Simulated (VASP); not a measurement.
Energy against volume of AlB₂ (AlB2 type). All values below come from vdW-DF-cx, VASP's PBE PAW potentials (set 64) (plane waves; VASP). Run with 520 eV cut-off, 12×12×9 Γ-centred mesh, first-order Methfessel-Paxton smearing of 0.10 eV, potentials Al B.

Shape and ions are relaxed at each volume.

| V (Å³/atom) | E (eV/atom) |
|---|---|
| 8.068 | -5.01317 |
| 8.326 | -5.02760 |
| 8.583 | -5.03201 |
| 8.841 | -5.02803 |

Fit these four points and predict the energy of the run at 9.098 Å³/atom.

A cubic in V^(−2/3), the third-order Birch-Murnaghan form, passes through the four points with V0 = 8.58 Å³/atom and B0 = 174 GPa, and gives -5.0170 eV/atom there. The run gave -5.0172 eV/atom, -0.2 meV/atom from the fit; all five points give B0 = 172 GPa.

The compound is AlB2 in the AlB2 type structure. It was relaxed first.
